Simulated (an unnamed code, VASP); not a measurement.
# H89C3S3O52F9: VASP beside the unnamed code, part 2 of 2

Wanted: the spread between two codes on one cell, functional and k mesh. Of the first pair: The structure shown is the start of the unnamed-code relaxation below; VASP solves that cell, so the two are compared at the walk's first step.

VASP 6.6.1 and the unnamed code.

So far. Step 5 (unnamed code: relaxation, PBE with D3(BJ)): This is the run of step 2 again, met here at its other cell.

In doubt: warnings of the run leave room for a lower electronic state (unnamed code), so energies may not be the lowest and differences between runs may mislead.

### Step 6. VASP: single point, PBE with D3(BJ), relaxed atoms in a fixed cell, pair 2

Level of this step: PBE with D3(BJ), zero-moment start; plane waves and PAW (O, S, C, F, H) (VASP).

The same cell, functional, mesh and smearing now go to VASP, with its own data sets.

INCAR

```
SYSTEM = H89C3S3O52F9
PREC = Accurate
ENCUT = 520
EDIFF = 1E-06
NELM = 200
ISMEAR = -1
SIGMA = 0.01
LREAL = Auto
ALGO = Normal
GGA = PE
IVDW = 12
NELECT = 495
NBANDS = 356
ISPIN = 2
MAGMOM = 0 0 0 0 0 -0 -0 -0 0 0 -0 0 0 0 0 0 -0 0 -0 0 -0 0 -0 -0 -0 0 -0 0 0 0 -0 0 -0 -0 -0 0 0 0 -0 -0 -0 -0 -0 -0 0 -0 0 -0 -0 0 -0 0 0 0 -0 -0 -0 0 -0 0 -0 0 0 -0 0 0 0 -0 -0 -0 -0 -0 0 -0 0 -0 -0 -0 -0 -0 -0 -0 -0 -0 -0 0 -0 0 0 0 -0 -0 -0 0 -0 -0 0 -0 0 0 0 0 -0 -0 0 0 -0 0 -0 -0 0 -0 0 -0 -0 0 -0 -0 0 0 0 0 0 -0 -0 -0 -0 -0 0 0 0 -0 0 0 0 0 -0 0 0 0 -0 -0 0 -0 -0 -0 0 0 0 -0 -0 -0 0 -0 -0 0
LORBIT = 11
LWAVE = .FALSE.
LCHARG = .FALSE.
ISIF = 2
LASPH = .TRUE.
GGA_COMPAT = .FALSE.
```

POSCAR

```
H89C3S3O52F9
1.0
   11.8252400000      0.0000000000      0.0000000000
    0.0000000000     11.8252400000      0.0000000000
    0.0000000000      0.0000000000     11.8252400000
O S C F H
52 3 3 9 89
Direct
    0.7856500000      0.2957400000      0.5164000000
    0.8062900000      0.2337100000      0.7145700000
    0.9145700000      0.1370000000      0.5632300000
    0.2839500000      0.5327300000      0.5127700000
    0.1056500000      0.4312500000      0.5570700000
    0.2754000000      0.4035900000      0.6763500000
    0.5233400000      0.7386500000      0.2606000000
    0.3350000000      0.8301300000      0.2788200000
    0.4151700000      0.7901000000      0.0895200000
    0.1337200000      0.6677200000      0.3787600000
    0.9667200000      0.1273100000      0.2508900000
    0.7072700000      0.6620600000      0.5935900000
    0.1397400000      0.8890000000      0.1397400000
    0.2781400000      0.2180600000      0.8264700000
    0.4408900000      0.8866100000      0.5204100000
    0.7622400000      0.1772000000      0.2584800000
    0.1682300000      0.5816400000      0.1801500000
    0.8631400000      0.9174300000      0.8455900000
    0.0184000000      0.7747900000      0.7552700000
    0.6420300000      0.8119200000      0.4513100000
    0.5108000000      0.4042700000      0.7302100000
    0.3610200000      0.4500700000      0.1554200000
    0.6818300000      0.3937200000      0.2447200000
    0.8741300000      0.8701200000      0.4332400000
    0.6002000000      0.8256100000      0.9439700000
    0.5032400000      0.2260200000      0.8675300000
    0.0658600000      0.9134400000      0.5846600000
    0.6248100000      0.4667400000      0.5292600000
    0.6226700000      0.0389600000      0.8738300000
    0.3760900000      0.7062700000      0.6593400000
[... 120 atom lines left out ...]
    0.2405100000      0.2921100000      0.9430700000
    0.1715900000      0.4007500000      0.9797300000
    0.8313700000      0.1271100000      0.9881900000
    0.7077100000      0.0837000000      0.9794200000
    0.8123700000      0.6180800000      0.2024800000
    0.7575000000      0.5233000000      0.2733700000
```

KPOINTS

```
Automatic mesh
0
Gamma
1 1 1
0 0 0
```

PAW data sets: O, S, C, F and H (PBE family, release 64).

On the command line:

```console
> export OMP_NUM_THREADS=3
> mpirun -np 1 vasp_gam
```

Output:

```text
[... set-up lines as in an earlier step ...]
 entering main loop
       N       E                     dE             d eps       ncg     rms          rms(c)
DAV:   1     0.420211711595E+04    0.42021E+04   -0.28179E+05  1504   0.132E+03
DAV:   2    -0.443032341838E+03   -0.46451E+04   -0.44634E+04  1744   0.332E+02
DAV:   3    -0.847327512831E+03   -0.40430E+03   -0.40143E+03  1760   0.102E+02
DAV:   4    -0.854377541314E+03   -0.70500E+01   -0.70194E+01  1776   0.147E+01
DAV:   5    -0.854527322512E+03   -0.14978E+00   -0.14963E+00  1768   0.198E+00BRMIX: very serious problems
 the old and the new charge density differ
 old charge density:   494.00000 new  495.00000
    0.833E+01
DAV:   6    -0.781800017797E+03    0.72727E+02   -0.24023E+02  1712   0.273E+01    0.416E+01
DAV:   7    -0.781472427360E+03    0.32759E+00   -0.19378E+01  1728   0.767E+00    0.168E+01
DAV:   8    -0.780958842686E+03    0.51358E+00   -0.18832E+00  1768   0.277E+00    0.404E+00
DAV:   9    -0.780901467435E+03    0.57375E-01   -0.23631E-01  1800   0.113E+00    0.733E-01
[...]
DAV:  16    -0.780911365616E+03    0.90010E-05   -0.11874E-04  1720   0.279E-02    0.185E-02
DAV:  17    -0.780911364338E+03    0.12780E-05   -0.23352E-05  1576   0.133E-02    0.964E-03
DAV:  18    -0.780911363903E+03    0.43491E-06   -0.59837E-06  1560   0.798E-03
   1 F= -.78709904E+03 E0= -.78709211E+03  d E =-.138629E-01  mag=     0.0000
```

Hardware: 1 × NVIDIA H100 80GB HBM3 (shared with other runs) with 1 MPI rank × 3 threads of AMD EPYC 7R13 (Zen 3), shared host.

Parts of OUTCAR (step 6):

```text
 magnetization (x)
# of ion       s       p       d       tot
------------------------------------------
    1        0.000  -0.000   0.000   0.000
    2        0.000  -0.000   0.000   0.000
    3        0.000  -0.000   0.000   0.000
    4        0.000   0.000   0.000   0.000
    5        0.000   0.000   0.000   0.000
    6        0.000   0.000   0.000   0.000
[...]
154        0.000   0.000   0.000   0.000
  155       -0.000   0.000   0.000   0.000
  156       -0.000   0.000   0.000   0.000
--------------------------------------------------
tot          0.000   0.000   0.000   0.000
```

The run ends at a pressure of 0.51 GPa, with forces up to 0.42 eV/Å.

### Step 7. Differences

Forces on 7 of the 156 atoms, those with the largest forces and the largest differences (eV/Å; atoms numbered as in POSCAR):

| atom | unnamed code x, y, z | VASP x, y, z |
| --- | --- | --- |
| F59 | -0.004, 0.009, -0.003 | -0.349, 0.193, 0.124 |
| F61 | 0.010, 0.015, 0.005 | -0.019, -0.102, -0.408 |
| F62 | -0.003, 0.016, -0.005 | -0.172, -0.340, 0.159 |
| F63 | 0.016, -0.008, -0.001 | 0.421, -0.029, 0.004 |
| F64 | -0.008, 0.001, 0.009 | -0.145, 0.067, -0.378 |
| F65 | 0.009, 0.008, -0.007 | -0.026, 0.179, 0.372 |
| F66 | -0.002, -0.009, 0.005 | -0.197, 0.227, -0.275 |

The forces differ by 87 meV/Å r.m.s., where the r.m.s. force is 0.011 eV/Å in the unnamed code and 0.087 eV/Å in VASP: the atoms lie near their places of rest in the unnamed code, so a percentage would say little (all taken over all components). The cell carries a charge of -1 e against a uniform background, so its pressure also hangs on how the neutralising background is counted, and in a defect's cell a gap may be the spacing between its levels.

### Step 8. What came out

```json
{
 "r.m.s. force difference (single point, PBE with D3(BJ), start cell, pair 1)": "87 meV/Å",
 "r.m.s. force difference (single point, PBE with D3(BJ), relaxed atoms in a fixed cell, pair 2)": "87 meV/Å"
}
```

In words: The r.m.s. force difference is 87 meV/Å (single point, PBE with D3(BJ), start cell, pair 1), beyond the 12 meV/Å picked in this series as the mark of a large difference. What causes the difference of the single point, PBE with D3(BJ), start cell, pair 1 pair stays open here. What causes the difference of the single point, PBE with D3(BJ), relaxed atoms in a fixed cell, pair 2 pair stays open here. Such differences can come from data sets, numerical settings and the points named under the comparisons, not from the functional's error against experiment.

[Lines on the potential files, build, host, timing and source positions are cut from VASP's logs without a mark.]

[Logs are printed without paths, hosts, clocks, repeated set-up lines and the standing remarks that a program may print on its own settings, such as how far it seeks lower states.]

[Hosts, paths, dates, database ids (printed as entryN), source tags and the programs' standing remarks are cut or masked in the printed files.]

[VASP runs that did not converge can be left out without a line of their own.]
